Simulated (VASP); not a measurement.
OSZICAR of a VASP run on BN (hex):

File OSZICAR:
```
       N       E                     dE             d eps       ncg     rms          rms(c)
DAV:   1     0.703148855318E+02    0.70315E+02   -0.90827E+03   576   0.138E+03
DAV:   2    -0.417015300624E+02   -0.11202E+03   -0.10306E+03   876   0.293E+02
DAV:   3    -0.466238154659E+02   -0.49223E+01   -0.48905E+01   724   0.638E+01
DAV:   4    -0.466709706367E+02   -0.47155E-01   -0.47126E-01   716   0.697E+00
DAV:   5    -0.466716638183E+02   -0.69318E-03   -0.69307E-03   720   0.816E-01    0.110E+01
DAV:   6    -0.404275095224E+02    0.62442E+01   -0.63294E+00   684   0.214E+01    0.573E+00
DAV:   7    -0.380952992453E+02    0.23322E+01   -0.66971E-01   724   0.896E+00    0.290E+00
DAV:   8    -0.403350617262E+02   -0.22398E+01   -0.17126E+00   620   0.119E+01    0.193E+00
DAV:   9    -0.388617439802E+02    0.14733E+01   -0.54809E-01   584   0.890E+00    0.268E-01
DAV:  10    -0.385941322956E+02    0.26761E+00   -0.86269E-02   608   0.336E+00    0.184E-01
DAV:  11    -0.385250044905E+02    0.69128E-01   -0.25466E-02   600   0.193E+00    0.157E-01
DAV:  12    -0.385334492243E+02   -0.84447E-02   -0.21643E-02   584   0.179E+00    0.119E-01
DAV:  13    -0.385697116365E+02   -0.36262E-01   -0.10434E-02   680   0.117E+00    0.790E-02
DAV:  14    -0.385953940912E+02   -0.25682E-01   -0.41495E-03   604   0.879E-01    0.168E-02
DAV:  15    -0.385960254574E+02   -0.63137E-03   -0.41315E-04   700   0.294E-01    0.440E-03
DAV:  16    -0.385960854161E+02   -0.59959E-04   -0.10882E-05   724   0.436E-02    0.297E-03
DAV:  17    -0.385960951912E+02   -0.97751E-05   -0.62690E-06   644   0.293E-02    0.332E-03
DAV:  18    -0.385961079482E+02   -0.12757E-04   -0.22602E-06   544   0.184E-02    0.547E-04
DAV:  19    -0.385961064999E+02    0.14483E-05   -0.16709E-07   416   0.541E-03    0.468E-04
DAV:  20    -0.385961066559E+02   -0.15596E-06   -0.31409E-08   356   0.225E-03
   1 F= -.38596107E+02 E0= -.38596107E+02  d E =-.385961E+02
       N       E                     dE             d eps       ncg     rms          rms(c)
DAV:   1    -0.385969298504E+02   -0.82335E-03   -0.47108E-02   608   0.204E+00    0.132E-01
DAV:   2    -0.385961827620E+02    0.74709E-03   -0.66784E-04   688   0.258E-01    0.828E-02
DAV:   3    -0.385958883082E+02    0.29445E-03   -0.97191E-04   680   0.308E-01    0.123E-02
DAV:   4    -0.385961629476E+02   -0.27464E-03   -0.13120E-04   644   0.134E-01    0.735E-03
DAV:   5    -0.385961987243E+02   -0.35777E-04   -0.14309E-05   656   0.472E-02    0.382E-03
DAV:   6    -0.385961844903E+02    0.14234E-04   -0.36156E-06   632   0.220E-02    0.962E-04
DAV:   7    -0.385961963983E+02   -0.11908E-04   -0.72240E-07   448   0.102E-02    0.696E-04
DAV:   8    -0.385961898068E+02    0.65915E-05   -0.44346E-07   444   0.794E-03    0.242E-04
DAV:   9    -0.385961962957E+02   -0.64889E-05   -0.27683E-07   416   0.641E-03    0.204E-04
DAV:  10    -0.385961958170E+02    0.47873E-06   -0.83004E-09   336   0.127E-03
   2 F= -.38596196E+02 E0= -.38596196E+02  d E =-.891611E-04
       N       E                     dE             d eps       ncg     rms          rms(c)
DAV:   1    -0.385964748271E+02   -0.27853E-03   -0.88519E-03   600   0.887E-01    0.574E-02
DAV:   2    -0.385963442977E+02    0.13053E-03   -0.12474E-04   684   0.111E-01    0.359E-02
DAV:   3    -0.385962423473E+02    0.10195E-03   -0.18359E-04   680   0.135E-01    0.529E-03
DAV:   4    -0.385963341668E+02   -0.91820E-04   -0.26064E-05   632   0.602E-02    0.312E-03
DAV:   5    -0.385963279626E+02    0.62042E-05   -0.27888E-06   636   0.210E-02    0.161E-03
DAV:   6    -0.385963348085E+02   -0.68460E-05   -0.71722E-07   416   0.101E-02    0.356E-04
DAV:   7    -0.385963302739E+02    0.45346E-05   -0.17933E-07   384   0.459E-03    0.266E-04
DAV:   8    -0.385963318694E+02   -0.15955E-05   -0.45602E-08   336   0.261E-03    0.111E-04
DAV:   9    -0.385963301792E+02    0.16902E-05   -0.31845E-08   328   0.215E-03    0.722E-05
DAV:  10    -0.385963307667E+02   -0.58752E-06   -0.15925E-09   328   0.487E-04
   3 F= -.38596331E+02 E0= -.38596331E+02  d E =-.224111E-03
       N       E                     dE             d eps       ncg     rms          rms(c)
DAV:   1    -0.385978177183E+02   -0.14875E-02   -0.38780E-02   580   0.178E+00    0.166E-01
DAV:   2    -0.385969624588E+02    0.85526E-03   -0.13303E-03   644   0.370E-01    0.725E-02
DAV:   3    -0.385967069132E+02    0.25555E-03   -0.55154E-04   688   0.197E-01    0.240E-02
DAV:   4    -0.385967045753E+02    0.23379E-05   -0.91136E-05   608   0.118E-01    0.933E-03
DAV:   5    -0.385967091537E+02   -0.45784E-05   -0.61637E-05   588   0.104E-01    0.476E-03
DAV:   6    -0.385967264167E+02   -0.17263E-04   -0.16212E-05   592   0.564E-02    0.246E-03
DAV:   7    -0.385967308504E+02   -0.44338E-05   -0.15980E-06   548   0.179E-02    0.776E-04
DAV:   8    -0.385967294780E+02    0.13724E-05   -0.36489E-07   460   0.850E-03    0.270E-04
DAV:   9    -0.385967307357E+02   -0.12577E-05   -0.11812E-07   372   0.413E-03    0.101E-04
DAV:  10    -0.385967302251E+02    0.51067E-06   -0.27022E-08   316   0.229E-03
   4 F= -.38596730E+02 E0= -.38596730E+02  d E =-.399458E-03
       N       E                     dE             d eps       ncg     rms          rms(c)
DAV:   1    -0.386073862282E+02   -0.10655E-01   -0.34562E-01   580   0.530E+00    0.494E-01
DAV:   2    -0.385997419517E+02    0.76443E-02   -0.11867E-02   636   0.110E+00    0.216E-01
DAV:   3    -0.385974588962E+02    0.22831E-02   -0.49560E-03   684   0.588E-01    0.716E-02
DAV:   4    -0.385974359415E+02    0.22955E-04   -0.83348E-04   596   0.358E-01    0.279E-02
DAV:   5    -0.385973797762E+02    0.56165E-04   -0.56936E-04   576   0.318E-01    0.144E-02
DAV:   6    -0.385976123142E+02   -0.23254E-03   -0.14900E-04   576   0.172E-01    0.731E-03
DAV:   7    -0.385976340551E+02   -0.21741E-04   -0.15440E-05   608   0.559E-02    0.236E-03
DAV:   8    -0.385976357059E+02   -0.16508E-05   -0.36700E-06   656   0.278E-02    0.683E-04
DAV:   9    -0.385976404916E+02   -0.47856E-05   -0.10242E-06   472   0.145E-02    0.345E-04
DAV:  10    -0.385976391540E+02    0.13376E-05   -0.24087E-07   400   0.688E-03    0.232E-04
DAV:  11    -0.385976396635E+02   -0.50953E-06   -0.38988E-08   312   0.233E-03
   5 F= -.38597640E+02 E0= -.38597640E+02  d E =-.130890E-02
       N       E                     dE             d eps       ncg     rms          rms(c)
DAV:   1    -0.386367851675E+02   -0.39146E-01   -0.13519E+00   576   0.104E+01    0.976E-01
DAV:   2    -0.386066509246E+02    0.30134E-01   -0.46393E-02   624   0.218E+00    0.427E-01
DAV:   3    -0.385974540321E+02    0.91969E-02   -0.19698E-02   684   0.117E+00    0.142E-01
DAV:   4    -0.385975712246E+02   -0.11719E-03   -0.34156E-03   592   0.727E-01    0.552E-02
DAV:   5    -0.385966428149E+02    0.92841E-03   -0.24038E-03   576   0.664E-01    0.289E-02
DAV:   6    -0.385981633385E+02   -0.15205E-02   -0.65784E-04   576   0.370E-01    0.145E-02
DAV:   7    -0.385982334402E+02   -0.70102E-04   -0.72302E-05   608   0.124E-01    0.475E-03
DAV:   8    -0.385982649426E+02   -0.31502E-04   -0.17273E-05   640   0.618E-02    0.139E-03
DAV:   9    -0.385982771317E+02   -0.12189E-04   -0.48736E-06   576   0.316E-02    0.669E-04
DAV:  10    -0.385982764208E+02    0.71096E-06   -0.12880E-06   504   0.165E-02
   6 F= -.38598276E+02 E0= -.38598276E+02  d E =-.194565E-02
```

Q: Which electronic solver shows in the log?

A: It is blocked Davidson (ALGO = Normal, or the opening steps of other solvers). The INCAR had ALGO = Normal.

Q: Can the final energy be trusted as converged?

A: The run converged. It stopped with EDIFF = 1E-6, NELM = 100, NSW = 60 and EDIFFG = -0.02 after 6 ionic steps (r2SCAN meta-GGA, plane waves, VASP's PBE PAW potentials (set 64)). Energy and stress use the plane-wave basis of the starting cell.

The compound is BN in the hex structure. This run relaxes it. Symmetry was kept, so distortions that lower it aren't found. The start is a generated cell with a = 2.504 Å and c = 6.66 Å.
